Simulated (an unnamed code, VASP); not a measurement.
# Cross-check of TaMoS2O2 (1T-TaO2 under 2H-MoS2, AA') between VASP and the unnamed code

One calculation is typed for both programs; each brings its own data sets. How far apart do they land? Of the first pair: The structure shown is the start of the unnamed-code relaxation below; VASP solves that cell, so the two are compared at the walk's first step.

Calculated with the unnamed code; plane waves, with VASP 6.6.1 beside it; PBE with D3(BJ).

## (1) Starting point

The cell holds 6 atoms: 2 O, 1 Ta, 2 S and 1 Mo. Its edges and angles: a = 3.182 Å, b = 3.182 Å, c = 41.130 Å, α = 90.0°, β = 90.0°, γ = 120.0°. Vacuum lies along c. The height across the vacuum is the one that the program set for its solve, not the one typed.

## (2) the unnamed code: relaxation, PBE with D3(BJ)

The unnamed code runs on its default PAW (the set named soft_2) files.

The two programs are compared at the cell with which this relaxation starts, whose forces are those of its first step.

The input, input.yaml:

```yaml
crystal:
  lattice:
    - [3.182245, 0.0, 0.0]
    - [-1.5911225, 2.7559050111, 0.0]
    - [0.0, 0.0, 26.6651673945]
  atoms:
    - { symbol: O, position: [0.6666666667, 0.3333333333, 0.3375189762] }
    - { symbol: Ta, position: [0.0, 0.0, 0.3835072429] }
    - { symbol: O, position: [0.3333333333, 0.6666666667, 0.4294955095] }
    - { symbol: S, position: [0.0, 0.0, 0.5401267295] }
    - { symbol: Mo, position: [0.3333333333, 0.6666666667, 0.6013038766] }
    - { symbol: S, position: [0.0, 0.0, 0.6624810238] }
  periodic: [true, true, false]
kpoints:
  mp_grid: { grid: [12, 12, 1] }
hamiltonian:
  xc: pbe
  dispersion: d3bj
scf:
  occupations: { method: fermi_dirac, width: 0.05 }
  convergence: { dr2_threshold: 1.0e-09 }
relax:
  f_tol: 0.004
  max_steps: 90
  cell: {}
output:
  write_potential: true
  write_density: true
  volumetric_format: npy
```

On the command line:

```sh
$ dft run input.yaml --threads 4 --pin off --max-ram 6144MiB --backend cpu --events-out ev --progress --plain --runs-dir out
```

Numbers of over 12 decimals in the logs are rounded to 6 here.

The log of the run:

```text
Warning: crystal.periodic: the lattice vector that does not repeat stood 0.000° off the slab's normal, 26.665 Å along it as the deck builds it. The run solves the slab on a vector along the normal, 41.130 Å long, with every atom where it was (on the deck's vector they left 18.00 Å outside them, and the widest stretch free of ions among them is 2.95 Å). A fractional position that the run reports is one of the run's ce [...]
Warning: relax.cell: scf.convergence.dr2_threshold = 1e-9 eV is looser than the 1.72221541442e-10 eV advised for a relaxation that steers and ends on the stress (1e-10 eV for each atom of the cell: 6, times the square of relax.cell.stress_2d_tol = 0.05 N/m over 18.7 Å (the atoms' height at the walk's start and 5 Å past either face), 2.679e-2 GPa, over a crystal's default 0.05). What an SCF threshold leaves in a stress goes as its square root, and in the free energy as the threshold itself, and one threshold admits the most on a small cell: [figures from the program's tests cut] Set scf.convergence.dr2_threshold to 1.72221541442e-10 eV or tighter. [rest of the remark cut]
crystal.periodic: the lattice vector that does not repeat stood 0.000° off the slab's normal, 26.665 Å along it as the deck builds it. The run solves the slab on a vector along the normal, 41.130 Å long, with every atom where it was (on the deck's vector they left 18.00 Å outside them, and the widest stretch free of ions among them is 2.95 Å). A fractional position that the run reports is one of the run's cell, which [...]
Engine: dft, aarch64-unknown-linux-gnu
Pseudopotentials: kind: paw
Pseudopotential: O, paw, valence charge 6, recommended cutoff 420 eV (normal), O.paw
Pseudopotential: Ta, paw, valence charge 13, recommended cutoff 420 eV (normal), Ta.paw
Pseudopotential: S, paw, valence charge 6, recommended cutoff 420 eV (normal), S.paw
Pseudopotential: Mo, paw, valence charge 14, recommended cutoff 420 eV (normal), Mo.paw
Functional definition: PBE
  parameter kappa = 0.804
  parameter beta = 0.066725
  exchange = pbe_x(kappa = kappa, mu = beta*pi^2/3)
[...]
SCF iter   8: F=—  HF=-17833.420664 eV  |F-HF|=—  |Δ(HF+E_count)|=   1.65e-8  Δρ=3.76e-7  dr2=1.11e-9  ethr=2.05e-11  ⟨swp⟩=3.8  Hψ=1252  notcnv=0
SCF iter   9: F=-17833.420664 eV  HF=-17833.420664 eV  |F-HF|=1.60e-10  |Δ(HF+E_count)|=   4.75e-9  Δρ=3.02e-7  dr2=5.85e-10  ethr=1.96e-12  ⟨swp⟩=12.9  Hψ=5164  notcnv=0
SCF 9 converged in 9 iterations: F = -17833.420664 eV  dr2 = 5.85e-10
relax step   9: F+E_penalty+E_count = -17833.42066406 eV  Δ(F+E_penalty+E_count) = +2.995e-5 eV  max|allowed force component| = 2.680e-4 eV/Å  Δτ_max = 0.0004 Å  P = +0.001 N/m  Ω = 341.380 Å³  energy of the carried Pulay correction = +1.511e-4 eV  fix = [c, alpha, beta]  reactions: c +0.000 N/m  (9 SCF iters, accepted)
iter 1 solved again at ethr=1.34e-7 eV; its pass at ethr=3.10e-3 eV (dr2=6.82e-5 eV) is discarded
SCF iter   1: F=—  HF=-17833.420317 eV  |F-HF|=—  |Δ(HF+E_count)|=         —  Δρ=2.89e-6  dr2=8.99e-9  ethr=1.34e-7  ⟨swp⟩=6.9  Hψ=8342  notcnv=0
eigensolver tolerance schedule: the retry pair's looser diagonalisation over-reported the residual by 7592.12 of it (diagonalisation noise at 0.49 of the residual, at the tolerance the schedule requests for it); recorded, not acted on — ethr = c·dr2/N_el stays at c = 1.0e-1
SCF iter   2: F=—  HF=-17833.420521 eV  |F-HF|=—  |Δ(HF+E_count)|=   2.04e-4  Δρ=3.00e-6  dr2=1.02e-7  ethr=1.76e-11  ⟨swp⟩=6.8  Hψ=2773  notcnv=0
SCF iter   3: F=—  HF=-17833.420521 eV  |F-HF|=—  |Δ(HF+E_count)|=  4.47e-10  Δρ=2.18e-6  dr2=3.97e-8  ethr=1.76e-11  ⟨swp⟩=3.9  Hψ=1280  notcnv=0
SCF iter   4: F=—  HF=-17833.420521 eV  |F-HF|=—  |Δ(HF+E_count)|=   4.66e-9  Δρ=5.56e-7  dr2=2.50e-9  ethr=1.76e-11  ⟨swp⟩=3.1  Hψ=1112  notcnv=0
SCF iter   5: F=—  HF=-17833.420521 eV  |F-HF|=—  |Δ(HF+E_count)|=   1.66e-9  Δρ=7.88e-7  dr2=2.50e-8  ethr=4.90e-12  ⟨swp⟩=3.4  Hψ=1186  notcnv=0  recentre
SCF iter   6: F=-17833.420521 eV  HF=-17833.420521 eV  |F-HF|=1.75e-10  |Δ(HF+E_count)|=   1.81e-9  Δρ=2.46e-7  dr2=7.51e-10  ethr=1.96e-12  ⟨swp⟩=15.6  Hψ=6255  notcnv=0
SCF 10 converged in 6 iterations: F = -17833.420521 eV  dr2 = 7.51e-10
relax step  10: F+E_penalty+E_count = -17833.42052138 eV  Δ(F+E_penalty+E_count) = +1.427e-4 eV  max|allowed force component| = 2.656e-4 eV/Å  Δτ_max = 0.0000 Å  P = -0.001 N/m  Ω = 341.380 Å³  fix = [c, alpha, beta]  reactions: c -0.000 N/m  stress off target by 1.16e-3 N/m on what of the cell is left free  SCF on the basis re-selected at this cell (its energy is not comparable with the rows above)  (6 SCF iters)
basis re-selected at this cell: Δ(F+E_penalty+E_count) = +1.427e-4 eV, ΔP = -0.002 N/m vs the last step (what re-selecting the basis moved, of the pressure what is left beyond the Pulay correction that the steps carried, after the strain that the cell walked since its last selection, with what the two solves' SCF thresholds leave and, on support functions, any second-order correction that the steps lacked; it is no m [...]
WARN: The output density's exchange-correlation potential varies sharply where the density is thin. Do not read a vacuum level from v_tot or v_xc, or from such a field of the output density. On a cell that repeats whose density bears no net charge and no dipole along the vacuum's axis use v_es (v_loc + v_h of the components); under efield.dipole_correction with no amplitude use v_es + v_field, which holds any externa [...]
SCF converged after 6 iterations
Free energy (F): -17833.420521 eV
Harris-Foulkes:  -17833.420521 eV  (|F-HF|=1.75e-10)
Internal energy: -17833.396649 eV  (E = F + TS)
E sigma→0 (E₀):  -17833.408585 eV
Entropy (-TS):   -0.023873 eV (-3.979 meV/atom)
Fermi energy:    -4.847402 eV
--- Per-component energies (eV) ---
  E_band       = -1210.593601
  E_kinetic    = 1372.580025
  E_local      = -199210.860351  (includes V_loc(G=0)·N_el)
  E_nonlocal   = 308.804014
  E_hartree    = 98726.678799
  E_xc         = -744.551638
  E_vxc        = -797.331291  (∫ρ·V_xc dr)
  E_paw        = -13113.868175  (= ΣΔE_a)
  E_vpaw       = -337.144791  (= ΣTr[D̂ρ^β])
  E_aug_tail   = 0.005124  (compensation charges beyond the density's cutoff)
  E_ewald      = 94829.474008
  E_disp       = -1.658454  (pairwise vdW)
  E_smearing   = -0.023873  (= −TS)
  E_closure    = -0.000000  (closes the sum)
  Σ components = -17833.420521   (vs F -17833.420521, Δ=0.00e0)
--- Forces (eV/Å), atoms counted from 1 ---
  atom   1  O      0.00000000    -0.00000000    -0.00013035
  atom   2  Ta    -0.00000000     0.00000000     0.00017076
  atom   3  O      0.00000000     0.00000000    -0.00010905
  atom   4  S      0.00000000    -0.00000000    -0.00015550
  atom   5  Mo     0.00000000    -0.00000000     0.00026485
  atom   6  S     -0.00000000    -0.00000000    -0.00004526
  max |Σ_I F_I| component: 4.57e-6 eV/Å
--- 2D stress c σ (N/m, compression-positive) ---
       -0.001161       0.000000      -0.000000
        0.000000      -0.001161       0.000000
       -0.000000       0.000000      -0.000000
  P = ½ c Tr σ = -0.0012 N/m
--- Band table (eV; the first three rows and the last of 19) ---
  k-point 0: bands = ["-74.9398", "-66.6426", "-41.4779", "-41.2237", "-41.2237", "-40.8409", "-40.5227", "-40.5227", "-26.0838", "-24.3399", "-20.2150", "-18.9304", "-12.7359", "-12.3427", "-12.3427", "-11.6820", "-9.5439", "-9.0822", "-9.0822", "-8.3308", "-8.3308", "-7.7793", "-7.1672", "-7.1672", "-6.1120", "-4.8342", "-4.8342", "-3.3194", "-2.8748", "-2.8748", "-2.6852", "-2.6852"]
  k-point 1: bands = ["-74.9370", "-66.6390", "-41.4672", "-41.2766", "-41.2341", "-40.8342", "-40.5564", "-40.5303", "-25.9794", "-24.4025", "-20.1006", "-18.8800", "-12.6264", "-12.3741", "-12.2582", "-11.5440", "-9.4949", "-9.3785", "-9.2111", "-8.5835", "-8.2112", "-8.1652", "-7.3489", "-6.9609", "-6.1450", "-4.8402", "-4.6439", "-3.2592", "-3.0277", "-3.0148", "-2.8121", "-2.6872"]
  k-point 2: bands = ["-74.9295", "-66.6292", "-41.4413", "-41.4148", "-41.2624", "-40.8159", "-40.6477", "-40.5510", "-25.7015", "-24.5623", "-19.7741", "-18.7364", "-12.4954", "-12.2326", "-12.0397", "-11.2220", "-10.2618", "-9.4941", "-9.2442", "-9.1534", "-8.7394", "-7.8801", "-7.7724", "-6.9660", "-6.3359", "-4.9152", "-4.1755", "-3.5611", "-3.1922", "-3.0988", "-3.0718", "-2.2696"]
  k-point 18: bands = ["-74.8935", "-66.5821", "-41.7332", "-41.7306", "-41.2931", "-40.8876", "-40.8362", "-40.7276", "-24.8452", "-24.7834", "-17.8183", "-17.7393", "-12.0728", "-12.0066", "-11.8161", "-11.5165", "-10.7476", "-10.2945", "-10.2743", "-10.1044", "-9.8190", "-9.3767", "-8.8810", "-8.2095", "-5.8432", "-4.2652", "-3.8392", "-3.4770", "-3.4565", "-2.9624", "-2.1400", "-0.6048"]
  the weakly bound empty levels are not read free of the cell's end (no_gap_told)
--- Relaxed structure (8 steps of the walk, 8 accepted, 2 SCFs on fresh bases) ---
  F+E_penalty+E_count = -17833.42052138 eV   max|allowed force component| = 2.656e-4 eV/Å   (the final SCF, on the basis selected at the relaxed cell)
  cell:  # Å, volume = 341.3803 Å³
    - [3.095799, 0, 0]
    - [-1.547900, 2.681041, 0]
    - [0, 0, 41.130335]
  atoms:
    - { symbol: O, position: [0.666667, 0.333333, 0.226074] }
    - { symbol: Ta, position: [1.979266009657025e-17, 3.0839528462175006e-17, 0.252529] }
    - { symbol: O, position: [0.333333, 0.666667, 0.278811] }
    - { symbol: S, position: [7.13669239015487e-18, 3.083952846216894e-17, 0.347452] }
    - { symbol: Mo, position: [0.333333, 0.666667, 0.385960] }
    - { symbol: S, position: [2.8982688457403723e-18, 3.083952846216893e-17, 0.424560] }
```

It took 70 s on 4 threads of Arm Neoverse V2, shared host.

In the SCF lines HF is the Harris–Foulkes energy and dr2 the Hartree energy of the density residual, in eV; the loop may stop once dr2 is under the threshold and the program's other checks hold. Hψ counts applications of the Hamiltonian.

## (3) VASP: single point, PBE with D3(BJ), start cell, pair 1

The same cell, functional, mesh and smearing now go to VASP, with its own data sets.

Lines of VASP's logs that name or quote its potential files are left out.

The input, INCAR:

```
SYSTEM = TaMoS2O2
PREC = Accurate
ENCUT = 520
EDIFF = 1E-06
NELM = 120
ISMEAR = -1
SIGMA = 0.05
LREAL = .FALSE.
ALGO = Normal
GGA = PE
IVDW = 12
NBANDS = 30
LASPH = .TRUE.
LORBIT = 11
LWAVE = .FALSE.
LCHARG = .FALSE.
ISIF = 2
LDIPOL = .TRUE.
IDIPOL = 3
DIPOL = 0.5 0.5 0.319
LVHAR = .TRUE.
GGA_COMPAT = .FALSE.
NELMDL = -8
KPAR = 2
```

The input, POSCAR:

```
TaMoS2O2
1.0
    3.1822450000      0.0000000000      0.0000000000
   -1.5911230000      2.7559050000      0.0000000000
    0.0000000000      0.0000000000     41.1303350000
O Ta S Mo
2 1 2 1
Direct
    0.6666666667      0.3333333333      0.2188165985
    0.3333333333      0.6666666667      0.2784458235
    0.0000000000      0.0000000000      0.2486312110
    0.0000000000      0.0000000000      0.3501690419
    0.0000000000      0.0000000000      0.4294924172
    0.3333333333      0.6666666667      0.3898307417
```

The input, KPOINTS:

```
Automatic mesh
0
Gamma
12 12 1
0 0 0
```

Potentials, in the order of the species: O, Ta_pv, S and Mo_sv (PBE family, release 64).

On the command line:

```sh
$ mpirun -np 2 vasp_std
```

The log of the run:

```text
[banner, memory and clock lines left out]
running    2 mpi-ranks, on    1 nodes
 distrk:  each k-point on    1 cores,    2 groups
 distr:  one band on    1 cores,    1 groups

 POSCAR found type information on POSCAR O TaS Mo
 POSCAR found :  4 types and       6 ions
 LDA part: xc-table for (Slater+PW92), standard interpolation
 POSCAR, INCAR and KPOINTS ok, starting setup
 FFT: planning ... GRIDC
 FFT: planning ... GRID_SOFT
 FFT: planning ... GRID
 WAVECAR not read
 entering main loop
       N       E                     dE             d eps       ncg     rms          rms(c)
DAV:   1     0.432565248134E+03    0.43257E+03   -0.23474E+04  1444   0.128E+03
DAV:   2    -0.288342028028E+01   -0.43545E+03   -0.42458E+03  1554   0.305E+02
DAV:   3    -0.550578757543E+02   -0.52174E+02   -0.51626E+02  1388   0.104E+02
DAV:   4    -0.567502115735E+02   -0.16923E+01   -0.16758E+01  1480   0.190E+01
DAV:   5    -0.567957705212E+02   -0.45559E-01   -0.45346E-01  1482   0.276E+00
DAV:   6    -0.567970888911E+02   -0.13184E-02   -0.13178E-02  1506   0.465E-01
DAV:   7    -0.567971316703E+02   -0.42779E-04   -0.42767E-04  1494   0.744E-02
DAV:   8    -0.567971334694E+02   -0.17990E-05   -0.17985E-05  1260   0.140E-02    0.289E+01
DAV:   9    -0.508814909740E+02    0.59156E+01   -0.51356E+01  1300   0.382E+01    0.133E+01
DAV:  10    -0.500890204984E+02    0.79247E+00   -0.10966E+01  1392   0.207E+01    0.722E+00
DAV:  11    -0.519824803026E+02   -0.18935E+01   -0.15022E+01  1418   0.163E+01    0.797E+00
DAV:  12    -0.500967052911E+02    0.18858E+01   -0.30714E+01  1542   0.154E+01    0.359E+00
DAV:  13    -0.497649289646E+02    0.33178E+00   -0.21716E+00  1390   0.602E+00    0.108E+00
DAV:  14    -0.497683775520E+02   -0.34486E-02   -0.15423E-01  1348   0.186E+00    0.862E-01
[...]
DAV:  26    -0.497554964016E+02   -0.42719E-04   -0.37834E-06  1098   0.893E-03    0.529E-03
DAV:  27    -0.497555387656E+02   -0.42364E-04   -0.43574E-06  1046   0.989E-03    0.411E-03
DAV:  28    -0.497555537359E+02   -0.14970E-04   -0.11922E-06   870   0.675E-03    0.315E-03
DAV:  29    -0.497555633403E+02   -0.96045E-05   -0.47329E-07   814   0.421E-03    0.228E-03
DAV:  30    -0.497555674283E+02   -0.40880E-05   -0.37921E-07   896   0.548E-03    0.175E-03
DAV:  31    -0.497555727492E+02   -0.53209E-05   -0.59431E-07   872   0.497E-03    0.127E-03
DAV:  32    -0.497555742941E+02   -0.15449E-05   -0.31196E-07   774   0.330E-03    0.677E-04
DAV:  33    -0.497555752546E+02   -0.96046E-06   -0.16968E-07   732   0.208E-03
   1 F= -.51264374E+02 E0= -.51254178E+02  d E =-.203929E-01
```

Hardware: 2 MPI ranks of AMD EPYC 7R43 (Zen 3), shared host.

[end of part 1 of 2]

[Lines on the potential files, build, host, timing and source positions are cut from VASP's logs without a mark.]

[Logs are printed without paths, hosts, clocks, repeated set-up lines and the standing remarks that a program may print on its own settings, such as how far it seeks lower states.]

[Hosts, paths, dates, database ids (printed as entryN), source tags and the programs' standing remarks are cut or masked in the printed files.]

[VASP runs that did not converge can be left out without a line of their own.]
